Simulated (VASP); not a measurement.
Output of a VASP run:

### OSZICAR
```
...
DAV:   5    -0.646740661627E+02   -0.16913E-04   -0.32724E-04  2999   0.883E-02    0.315E-02
DAV:   6    -0.646740560853E+02    0.10077E-04   -0.12833E-04  2484   0.526E-02    0.114E-02
DAV:   7    -0.646740615868E+02   -0.55015E-05   -0.11157E-05  1625   0.179E-02
   4 F= -.64674062E+02 E0= -.64673361E+02  d E =-.430068E-01
       N       E                     dE             d eps       ncg     rms          rms(c)
DAV:   1    -0.646743489533E+02   -0.29287E-03   -0.12481E+00  2280   0.598E+00    0.132E-01
DAV:   2    -0.646769865515E+02   -0.26376E-02   -0.26565E-02  2486   0.865E-01    0.948E-02
DAV:   3    -0.646771043964E+02   -0.11784E-03   -0.36180E-03  3818   0.244E-01    0.878E-02
DAV:   4    -0.646768988545E+02    0.20554E-03   -0.92620E-04  2954   0.129E-01    0.493E-02
DAV:   5    -0.646769092240E+02   -0.10369E-04   -0.16099E-04  3020   0.701E-02    0.186E-02
DAV:   6    -0.646769086702E+02    0.55384E-06   -0.50319E-05  2450   0.352E-02
   5 F= -.64676909E+02 E0= -.64676148E+02  d E =-.284708E-02
       N       E                     dE             d eps       ncg     rms          rms(c)
DAV:   1    -0.646734532856E+02    0.34559E-02   -0.34402E+00  2280   0.994E+00    0.222E-01
DAV:   2    -0.646808481601E+02   -0.73949E-02   -0.74102E-02  2482   0.145E+00    0.161E-01
DAV:   3    -0.646811291854E+02   -0.28103E-03   -0.10645E-02  3876   0.419E-01    0.149E-01
DAV:   4    -0.646805380637E+02    0.59112E-03   -0.26202E-03  3090   0.217E-01    0.827E-02
DAV:   5    -0.646805527562E+02   -0.14693E-04   -0.46570E-04  3076   0.118E-01    0.316E-02
DAV:   6    -0.646805487567E+02    0.39995E-05   -0.15693E-04  3244   0.595E-02    0.173E-02
DAV:   7    -0.646805484118E+02    0.34487E-06   -0.26061E-05  1959   0.261E-02
   6 F= -.64680548E+02 E0= -.64679717E+02  d E =-.648683E-02
       N       E                     dE             d eps       ncg     rms          rms(c)
DAV:   1    -0.646546662771E+02    0.25882E-01   -0.13730E+01  2280   0.199E+01    0.458E-01
DAV:   2    -0.646852148302E+02   -0.30549E-01   -0.30452E-01  2484   0.296E+00    0.330E-01
DAV:   3    -0.646862784065E+02   -0.10636E-02   -0.46748E-02  3914   0.873E-01    0.306E-01
DAV:   4    -0.646836906180E+02    0.25878E-02   -0.11111E-02  3162   0.449E-01    0.167E-01
DAV:   5    -0.646837214903E+02   -0.30872E-04   -0.20241E-03  3084   0.243E-01    0.663E-02
DAV:   6    -0.646837045801E+02    0.16910E-04   -0.69861E-04  3597   0.124E-01    0.374E-02
DAV:   7    -0.646836979302E+02    0.66498E-05   -0.13025E-04  2754   0.549E-02    0.210E-02
DAV:   8    -0.646837011544E+02   -0.32242E-05   -0.43909E-05  2130   0.327E-02
   7 F= -.64683701E+02 E0= -.64682800E+02  d E =-.963957E-02
       N       E                     dE             d eps       ncg     rms          rms(c)
DAV:   1    -0.646792479807E+02    0.44499E-02   -0.33176E+00  2280   0.100E+01    0.241E-01
DAV:   2    -0.646863950508E+02   -0.71471E-02   -0.73330E-02  2614   0.152E+00    0.177E-01
DAV:   3    -0.646863480115E+02    0.47039E-04   -0.15554E-02  3769   0.510E-01    0.164E-01
DAV:   4    -0.646856069631E+02    0.74105E-03   -0.31200E-03  3207   0.240E-01    0.849E-02
DAV:   5    -0.646856044869E+02    0.24761E-05   -0.56945E-04  3182   0.116E-01    0.358E-02
DAV:   6    -0.646856015169E+02    0.29700E-05   -0.23207E-04  3154   0.720E-02    0.169E-02
DAV:   7    -0.646855996608E+02    0.18560E-05   -0.37530E-05  2071   0.306E-02
   8 F= -.64685600E+02 E0= -.64684902E+02  d E =-.189851E-02
```

### OUTCAR
```
------------------------ aborting loop because EDIFF is reached ----------------------------------------
  FORCE on cell =-STRESS in cart. coord.  units (eV):
  Direction    XX          YY          ZZ          XY          YZ          ZX
  --------------------------------------------------------------------------------------
  Total       -2.9000139     -5.2343213     -0.4589740      0.0000000      0.0000000      0.0000000
  in kB      -10.6013723    -19.1347318     -1.6778381      0.0000000      0.0000000      0.0000000
  external PRESSURE =     -10.4713140 kB  Pullay stress =       0.0000000 kB
  volume of cell :      438.28
      direct lattice vectors                 reciprocal lattice vectors
     5.181718351  0.000000000  0.000000000     0.192986174  0.000000000  0.000000000
     0.000000000  3.229823534  0.000000000     0.000000000  0.309614439  0.000000000
     0.000000000  0.000000000 26.187617201     0.000000000  0.000000000  0.038185987
 POSITION                                       TOTAL-FORCE (eV/Angst)
 -----------------------------------------------------------------------------------
      1.29543      1.61491      9.40817         0.000000     -0.000000     -0.009653
      3.88629      3.22982      8.54491         0.000000     -0.000000      0.011795
      1.29543      3.22982     12.18255         0.000000     -0.000000     -0.012356
      3.88629      1.61491     11.21210        -0.000000     -0.000000      0.023665
      1.29543      1.61491     14.97551         0.000000     -0.000000     -0.023665
      3.88629      3.22982     14.00507        -0.000000     -0.000000      0.012356
      1.29543      3.22982     17.64271         0.000000     -0.000000     -0.011795
      3.88629      1.61491     16.77945         0.000000      0.000000      0.009653
 -----------------------------------------------------------------------------------
    total drift:                               -0.000000      0.000000     -0.000000
  FREE ENERGIE OF THE ION-ELECTRON SYSTEM (eV)
  ---------------------------------------------------
  free  energy   TOTEN  =       -64.6855996608 eV

  energy  without entropy=      -64.6835081099  energy(sigma->0) =      -64.68490248

 reached required accuracy - stopping structural energy minimisation
```
(Selected blocks of OUTCAR.)

### POSCAR
```
Zr(100) slab
1
    5.1817183512     0.0000000000     0.0000000000
    0.0000000000     3.2298235338     0.0000000000
    0.0000000000     0.0000000000    26.1876172005
Zr
8
Direct
  0.2500000000   0.5000000000   0.3575860000
  0.7500000000   0.0000000000   0.3219830000
  0.2500000000   0.0000000000   0.4643970000
  0.7500000000   0.5000000000   0.4287930000
  0.2500000000   0.5000000000   0.5712070000
  0.7500000000   0.0000000000   0.5356030000
  0.2500000000   0.0000000000   0.6780170000
  0.7500000000   0.5000000000   0.6424140000
```

### Question
Reconstruct the remaining input files.

### Answer
Several could match; the one computed here: the input of the run itself, PBE GGA, plane waves, VASP's PBE PAW potentials (set 64).

**KPOINTS**
```
Automatic mesh
0
Gamma
6 9 1
0 0 0
```

### INCAR
```
# general
SYSTEM =Zr(100) slab
PREC   =Normal
ENCUT  =400
LREAL  =.FALSE.
LASPH  =.TRUE.

# electronic loop
EDIFF  =1E-5
NELM   =100
NELMIN =4
ALGO   =Normal
LMAXMIX=4

# smearing
ISMEAR =1
SIGMA  =0.1

# functional
GGA    =PE

# ions
IBRION =2
NSW    =50
ISIF   =2
EDIFFG =-0.03

# output
LWAVE  =.TRUE.
LCHARG =.FALSE.

# other
LDIPOL =.TRUE.
IDIPOL =3
DIPOL  =0.5 0.5 0.5
```

POTCAR, in this order: Zr_sv (PBE.64 set). Program: vasp_std.

The cell is a thin slab with vacuum, built from Zr (hcp): (100) face.
